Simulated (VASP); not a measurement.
**K$_{3}$Sb (space group Fm-3m): computed properties**

Computed with r2SCAN meta-GGA, VASP's PBE PAW potentials (set 64) (plane waves; VASP).

```
Property                                                                                                          Result
---------------------------------------------  -------------------------------------------------------------------------
space group                                                                                                  Fm-3m (225)
cell                                           a = 8.455 Å, b = 8.455 Å, c = 8.455 Å, α = 90.00°, β = 90.00°, γ = 90.00°
volume per atom                                                                                            37.78 Å³/atom
band gap (over mesh and band path)                                                                               1.33 eV
smallest direct gap (over mesh and band path)                                                                    1.33 eV
band-edge character                                                                                       direct, Γ to Γ
density                                                                                                       2.63 g/cm³
```

```yaml
crystal:
  lattice:
    - [0.00000, 4.22750, 4.22750]
    - [4.22750, 0.00000, 4.22750]
    - [4.22750, 4.22750, 0.00000]
  atoms:
    - { symbol: K, position: [0.50000, 0.50000, 0.50000] }
    - { symbol: K, position: [0.75000, 0.75000, 0.75000] }
    - { symbol: K, position: [0.25000, 0.25000, 0.25000] }
    - { symbol: Sb, position: [0.00000, 0.00000, 0.00000] }
```

Unless said otherwise, spin-orbit coupling is left out, though it shifts the bands of the heavy elements here.

The structure comes from a computed database's K3Sb entry (Fm-3m); how it stands against other phases isn't given here. The cell was not relaxed at this level.
